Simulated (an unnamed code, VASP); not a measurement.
# Cu (Cu(321) slab): VASP beside the unnamed code

One calculation is typed for both programs; each brings its own data sets. How far apart do they land? The cell is taken from a series of runs on this material, whose earlier steps may have relaxed, scaled, displaced or heated it; both programs get it as it stands.

Main program and level: unnamed code; plane waves, with VASP 6.6.1 beside it; PBE.

**1. Starting point**

The cell holds 26 atoms: 26 Cu. Cell: a = 4.452 Å, b = 5.747 Å, c = 27.144 Å, α = 90.0°, β = 90.0°, γ = 105.0°. It derives from Cu. Slab of Cu cut on (3 2 1), 12.1 A thick, 1 x 1 surface cells, both faces free; (so at first; earlier steps may have moved the atoms). Lattice constants are starting values near those of PBE. Vacuum lies along c.

**2. VASP: single point, PBE**

A single point takes one fixed geometry, so differences don't come from the geometry; what else differs is listed under the comparison.

Lines of VASP's logs that name or quote its potential files are left out.

INCAR reads:

```
SYSTEM = Cu
PREC = Accurate
ENCUT = 520
EDIFF = 1E-06
NELM = 120
ISMEAR = -1
SIGMA = 0.1
LREAL = .FALSE.
ALGO = Normal
GGA = PE
NBANDS = 168
LASPH = .TRUE.
LORBIT = 11
LWAVE = .FALSE.
LCHARG = .FALSE.
ISIF = 2
GGA_COMPAT = .FALSE.
KPAR = 4
```

POSCAR reads:

```
Cu
1.0
    4.4519500000      0.0000000000      0.0000000000
   -1.4839800000      5.5525500000      0.0000000000
    0.0000000000      0.0000000000     27.1436800000
Cu
26
Direct
    0.2794300000      0.3510100000      0.2825200000
    0.7109900000      0.1455150000      0.2974600000
    0.1411250000      0.9302700000      0.3128500000
    0.5689600000      0.7185600000      0.3291100000
    0.9947500000      0.5098750000      0.3466700000
    0.4295600000      0.2916650000      0.3669800000
    0.8569700000      0.0731000000      0.3843700000
    0.2849750000      0.8575100000      0.4018500000
    0.7140500000      0.6442600000      0.4196600000
    0.1408350000      0.4299000000      0.4373100000
    0.5702750000      0.2143900000      0.4554200000
    0.9998550000      0.9997850000      0.4733200000
    0.4282800000      0.7855050000      0.4910200000
    0.8574400000      0.5716350000      0.5089800000
    0.2858650000      0.3573550000      0.5266800000
    0.7154450000      0.1427500000      0.5445800000
    0.1448850000      0.9272400000      0.5626900000
    0.5716700000      0.7128800000      0.5803400000
    0.0007450000      0.4996300000      0.5981500000
    0.4287500000      0.2840400000      0.6156300000
    0.8561600000      0.0654750000      0.6330200000
    0.2909700000      0.8472650000      0.6533300000
    0.7167600000      0.6385800000      0.6708900000
    0.1445950000      0.4268700000      0.6871500000
    0.5747300000      0.2116250000      0.7025400000
    0.0062900000      0.0061300000      0.7174800000
```

KPOINTS reads:

```
Automatic mesh
0
Gamma
11 8 1
0 0 0
```

Potentials, in the order of the species: Cu (PBE family, release 64).

Launch:

```bash
$ mpirun -np 4 vasp_std
```

Numbers of over 12 decimals in the logs are rounded to 6 here.

The program printed:

```text
[banner, memory and clock lines left out]
running    4 mpi-ranks, on    1 nodes
 distrk:  each k-point on    1 cores,    4 groups
 distr:  one band on    1 cores,    1 groups

 POSCAR found type information on POSCAR Cu
 POSCAR found :  1 types and      26 ions
|                                                                             |
|               ----> ADVICE to this user running VASP <----                  |
|                                                                             |
|     You have a (more or less) 'large supercell' and for larger cells it     |
|     might be more efficient to use real-space projection operators.         |
|     Therefore, try LREAL= Auto in the INCAR file.                           |
|     Mind: For very accurate calculation, you might also keep the            |
|     reciprocal projection scheme (i.e. LREAL=.FALSE.).                      |
|                                                                             |

 LDA part: xc-table for (Slater+PW92), standard interpolation
 POSCAR, INCAR and KPOINTS ok, starting setup
 FFT: planning ... GRIDC
 FFT: planning ... GRID_SOFT
 FFT: planning ... GRID
 WAVECAR not read
 entering main loop
       N       E                     dE             d eps       ncg     rms          rms(c)
DAV:   1     0.286882630308E+04    0.28688E+04   -0.12294E+05 15120   0.237E+03
DAV:   2     0.348255302891E+03   -0.25206E+04   -0.24467E+04 15120   0.517E+02
DAV:   3    -0.848900303713E+02   -0.43315E+03   -0.40203E+03 15160   0.250E+02
DAV:   4    -0.112996397608E+03   -0.28106E+02   -0.26895E+02 16424   0.868E+01
DAV:   5    -0.113818920321E+03   -0.82252E+00   -0.81629E+00 17392   0.135E+01    0.376E+01
DAV:   6    -0.101538246756E+03    0.12281E+02   -0.26261E+02 16520   0.132E+02    0.198E+01
DAV:   7    -0.922404728598E+02    0.92978E+01   -0.46036E+01 17432   0.787E+01    0.547E+00
DAV:   8    -0.923801605481E+02   -0.13969E+00   -0.92903E+00 17824   0.502E+01    0.225E+00
DAV:   9    -0.924595130258E+02   -0.79352E-01   -0.28433E+00 18512   0.186E+01    0.328E+00
DAV:  10    -0.924248419941E+02    0.34671E-01   -0.93745E-01 16544   0.166E+01    0.261E+00
DAV:  11    -0.922966783046E+02    0.12816E+00   -0.40415E-01 17440   0.919E+00    0.330E-01
DAV:  12    -0.923094659139E+02   -0.12788E-01   -0.15585E-01 17608   0.331E+00    0.472E-01
DAV:  13    -0.923063383921E+02    0.31275E-02   -0.20585E-02 16424   0.180E+00    0.279E-01
DAV:  14    -0.923037761039E+02    0.25623E-02   -0.75089E-03 17544   0.106E+00    0.138E-01
[...]
DAV:  25    -0.923038236224E+02   -0.32587E-04   -0.84690E-06 16032   0.247E-02    0.467E-03
DAV:  26    -0.923038366860E+02   -0.13064E-04   -0.21838E-06  9824   0.120E-02    0.159E-03
DAV:  27    -0.923038449102E+02   -0.82242E-05   -0.35928E-07  9848   0.818E-03    0.104E-03
DAV:  28    -0.923038755213E+02   -0.30611E-04   -0.13786E-06  9664   0.552E-03    0.109E-03
DAV:  29    -0.923038815182E+02   -0.59969E-05   -0.30199E-07  9720   0.476E-03    0.959E-04
DAV:  30    -0.923038845385E+02   -0.30203E-05   -0.15592E-07  9328   0.342E-03    0.856E-04
DAV:  31    -0.923038889389E+02   -0.44004E-05   -0.39270E-07  9384   0.439E-03    0.661E-04
DAV:  32    -0.923038892132E+02   -0.27436E-06   -0.55215E-08  9632   0.213E-03
   1 F= -.92303889E+02 E0= -.92167505E+02  d E =-.272768E+00
```

OUTCAR, selected parts (step 2):

```text
ion  position               nearest neighbor table
   1  0.279  0.351  0.283-   6 2.44   5 2.46   3 2.48   4 2.51   2 2.53   2 2.53
   2  0.711  0.146  0.297-   7 2.51   4 2.52   6 2.53   5 2.53   1 2.53   1 2.53   3 2.55   3 2.57

  LATTYP: Found a simple monoclinic cell.
 ALAT       =     4.4519500000
 B/A-ratio  =     6.0970316378
 C/A-ratio  =     1.2909926928
 COS(beta)  =    -0.2581986610

 Subroutine GETGRP returns: Found  2 space group operations
 (whereof  1 operations were pure point group operations)

The static configuration has the point symmetry C_1 .
 The point group associated with its full space group is S_2 .

 Found     45 irreducible k-points:

   k-points           NKPTS =     45   k-points in BZ     NKDIM =     45   number of bands    NBANDS=    168

   dimension x,y,z NGX =    36 NGY =   48 NGZ =  210
   dimension x,y,z NGXF=    72 NGYF=   96 NGZF=  420

   ENCUT  =  520.0 eV  38.22 Ry    6.18 a.u.   8.28 10.69 50.47*2*pi/ulx,y,z

   NELECT =     286.0000    total number of electrons

 k-points in reciprocal lattice and weights: Automatic mesh
   0.00000000  0.00000000  0.00000000       0.011
   0.09090909 -0.00000000  0.00000000       0.023
   0.18181818 -0.00000000  0.00000000       0.023
   0.27272727 -0.00000000  0.00000000       0.023
   0.36363636 -0.00000000  0.00000000       0.023
   0.45454545 -0.00000000  0.00000000       0.023
   0.00000000  0.12500000  0.00000000       0.023
   0.09090909  0.12500000  0.00000000       0.023
   0.18181818  0.12500000  0.00000000       0.023
[...]
0.36363636  0.50000000  0.00000000       0.023
   0.45454545  0.50000000  0.00000000       0.023

 average (electrostatic) potential at core
       1 -69.6699       2 -69.8245       3 -69.9044       4 -69.9920       5 -70.1025
       6 -70.1854       7 -70.1503       8 -70.1589       9 -70.1700      10 -70.1712
      11 -70.1708      12 -70.1682      13 -70.1754      14 -70.1754      15 -70.1682
      16 -70.1708      17 -70.1712      18 -70.1700      19 -70.1589      20 -70.1503
      21 -70.1854      22 -70.1025      23 -69.9920      24 -69.9044      25 -69.8245
      26 -69.6699

 E-fermi :   1.0996

 k-point     1 :       0.0000    0.0000    0.0000
  band No.  band energies     occupation
    ...
    138       0.4020      1.99813
    139       0.5694      1.99009
    140       0.7164      1.95760
    141       1.1921      0.56798
    142       1.2043      0.51997
    143       1.8878      0.00076
    144       2.2223      0.00003
    145       2.2440      0.00002
    146       2.4581      0.00000
    147       2.4677      0.00000
    ...

 k-point     2 :       0.0909   -0.0000    0.0000
  band No.  band energies     occupation
    ...
    137       0.2953      1.99936
    138       0.3376      1.99902
    139       0.5776      1.98925
    140       0.8432      1.85707
    141       0.9581      1.60925
    142       1.3236      0.19253
    143       1.4712      0.04754
    144       1.5529      0.02128
    145       1.8219      0.00146
    146       2.0859      0.00010
    ...

 k-point     3 :       0.1818   -0.0000    0.0000
  band No.  band energies     occupation
    ...
    140       0.6026      1.98621
    141       0.7202      1.95600
    142       0.7711      1.92787
    143       1.0744      1.12571
    144       1.0880      1.05814
    145       1.6794      0.00605
    146       1.8149      0.00156
    147       2.0541      0.00014
    148       2.2197      0.00003
    149       2.2834      0.00001
    ...

  Total       -3.5822191     -3.2957777      0.6315467      0.0369126      0.1178698     -0.2447688
  in kB       -8.5536454     -7.8696789      1.5080113      0.0881401      0.2814502     -0.5844605
  external PRESSURE =      -4.9717710 kB  Pullay stress =       0.0000000 kB

  energy-cutoff  :      520.00
  volume of cell :      670.98
      direct lattice vectors                 reciprocal lattice vectors
     4.451950000  0.000000000  0.000000000     0.224620672  0.060032343  0.000000000
    -1.483980000  5.552550000  0.000000000     0.000000000  0.180097433  0.000000000
     0.000000000  0.000000000 27.143680000     0.000000000  0.000000000  0.036840988

 POSITION                                       TOTAL-FORCE (eV/Angst)
 -----------------------------------------------------------------------------------
      0.72312      1.94900      7.66863        -0.003601      0.016202     -0.027329
      2.94935      0.80798      8.07416         0.009814     -0.010683     -0.032053
     -0.75222      5.16537      8.49190         0.001513     -0.008602     -0.027000
      1.46665      3.98984      8.93326         0.006036      0.002769     -0.007739
      3.67193      2.83111      9.40990         0.010216     -0.005931      0.008194
      1.47955      1.61948      9.96119         0.003940     -0.011153      0.009593
      3.70671      0.40589     10.43322         0.000452     -0.009052      0.010752
     -0.00383      4.76137     10.90769        -0.000268      0.004689     -0.001215
      2.22285      3.57729     11.39112         0.002062      0.003834     -0.001363
     -0.01097      2.38704     11.87020        -0.002679     -0.005737      0.006990
      2.22069      1.19041     12.36177        -0.000824      0.009503     -0.009321
      2.96764      5.55136     12.84765        -0.005528      0.013295     -0.007507
      0.74101      4.36156     13.32809         0.004173      0.002688      0.001121
      2.96899      3.17403     13.81559        -0.004173     -0.002688     -0.001121
      0.74235      1.98423     14.29603         0.005528     -0.013295      0.007507
      2.97329      0.79263     14.78191         0.000824     -0.009503      0.009321
     -0.73098      5.14855     15.27348         0.002679      0.005737     -0.006990
      1.48715      3.95830     15.75256        -0.002062     -0.003834      0.001363
     -0.73812      2.77422     16.23599         0.000268     -0.004689      0.001215
      1.48726      1.57715     16.71046        -0.000452      0.009052     -0.010752
      3.71442      0.36355     17.18249        -0.003940      0.011153     -0.009593
      0.03806      4.70448     17.73378        -0.010216      0.005931     -0.008194
      2.24334      3.54575     18.21042        -0.006036     -0.002769      0.007739
      0.01026      2.37022     18.65178        -0.001513      0.008602      0.027000
      2.24462      1.17506     19.06952        -0.009814      0.010683      0.032053
      0.01891      0.03404     19.47505         0.003601     -0.016202      0.027329
 -----------------------------------------------------------------------------------
    total drift:                               -0.000028      0.000048      0.000389

  FREE ENERGIE OF THE ION-ELECTRON SYSTEM (eV)
  ---------------------------------------------------
  free  energy   TOTEN  =       -92.3038892132 eV

  energy  without entropy=      -92.0311215701  energy(sigma->0) =      -92.16750539

 total charge
# of ion       s       p       d       tot
------------------------------------------
    1        0.459   0.213   9.236   9.908
    2        0.454   0.269   9.203   9.925
    3        0.446   0.298   9.188   9.932
    4        0.447   0.323   9.177   9.947
    5        0.446   0.353   9.173   9.971
    6        0.444   0.376   9.177   9.997
    7        0.440   0.365   9.179   9.984
    8        0.441   0.368   9.175   9.984
    9        0.442   0.372   9.172   9.987
   10        0.442   0.371   9.172   9.984
   11        0.442   0.374   9.172   9.987
   12        0.442   0.372   9.172   9.987
   13        0.443   0.374   9.170   9.987
   14        0.443   0.374   9.170   9.987
   15        0.442   0.372   9.172   9.987
   16        0.442   0.374   9.172   9.987
   17        0.442   0.371   9.172   9.984
   18        0.442   0.372   9.172   9.987
   19        0.441   0.368   9.175   9.984
   20        0.440   0.365   9.179   9.984
   21        0.444   0.376   9.177   9.997
   22        0.446   0.353   9.173   9.971
   23        0.447   0.323   9.177   9.947
   24        0.446   0.298   9.188   9.932
   25        0.454   0.269   9.203   9.925
   26        0.459   0.213   9.236   9.908
--------------------------------------------------
tot         11.573   8.853 238.734 259.160

[... 3 further parts left out ...]
```

(Part 1 of 2 ends here.)

[Lines on the potential files, build, host, timing and source positions are cut from VASP's logs without a mark.]

[Logs are printed without paths, hosts, clocks, repeated set-up lines and the standing remarks that a program may print on its own settings, such as how far it seeks lower states.]

[Hosts, paths, dates, database ids (printed as entryN), source tags and the programs' standing remarks are cut or masked in the printed files.]

[VASP runs that did not converge can be left out without a line of their own.]
